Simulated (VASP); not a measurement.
Input:

```xyz
2
Lattice="1.5038 -2.6047 0.0000 1.5038 2.6047 0.0000 0.0000 0.0000 5.9338" Properties=species:S:1:pos:R:3 pbc="T T T"
Cd     1.5038     0.8682     1.4834
Cd     1.5038    -0.8682     4.4503
```

Method: PBE GGA, VASP's PBE PAW potentials (set 64) (plane waves; VASP). Settings: 500 eV cut-off, 14×14×6 Γ-centred mesh, first-order Methfessel-Paxton smearing of 0.10 eV, potentials Cd.

Energy and stress use the plane-wave basis of the starting cell.

The ions, cell shape and volume at an external pressure of 5.0 GPa are relaxed. Which structure does the run end with?

```xyz
2
Lattice="1.5316 -2.6528 0.0000 1.5316 2.6528 0.0000 0.0000 0.0000 5.1030" Properties=species:S:1:pos:R:3 pbc="T T T"
Cd     1.5316     0.8843     1.2757
Cd     1.5316    -0.8843     3.8272
```
Space group P6_3/mmc (194), at a tolerance of 0.03 Å.

How do energy and volume change from the first to the last step?

The energy (σ→0) changes by +27.4 meV/atom and the volume by -10.8 %, in 19 ionic steps.

| step | E(σ→0) (eV) | max force (eV/Å) | pressure (GPa) | volume (Å³) |
|---|---|---|---|---|
| 1 | -1.4830 | 0.000 | 0.11 | 46.48 |
| 2 | -1.3989 | 0.000 | 6.48 | 41.87 |
| 3 | -1.4279 | 0.000 | 5.02 | 42.68 |
| 4 | -1.4264 | 0.000 | 5.05 | 42.48 |
| 5 | -1.4232 | 0.000 | 5.07 | 42.31 |
| 6 | -1.4170 | 0.000 | 5.11 | 41.94 |
| 7 | -1.4079 | 0.000 | 5.73 | 41.15 |
| 8 | -1.3174 | 0.000 | 9.50 | 39.35 |
| 9 | -1.4016 | 0.000 | 6.32 | 40.88 |
| 10 | -1.3759 | 0.000 | 7.66 | 40.14 |
| 11 | -1.3954 | 0.000 | 6.69 | 40.66 |
| 12 | -1.4147 | 0.000 | 5.81 | 41.09 |
| 13 | -1.4212 | 0.000 | 5.41 | 41.26 |
| 14 | -1.4321 | 0.000 | 4.77 | 41.61 |
| 15 | -1.4258 | 0.000 | 5.26 | 41.39 |
| 16 | -1.4281 | 0.000 | 5.04 | 41.46 |
| 17 | -1.4270 | 0.000 | 5.16 | 41.43 |
| 18 | -1.4275 | 0.000 | 5.08 | 41.44 |
| 19 | -1.4282 | 0.000 | 5.04 | 41.47 |

The compound is Cd in the hcp structure. This run relaxes it under an external pressure of 5 GPa. Symmetry was kept, so distortions that lower it aren't found.
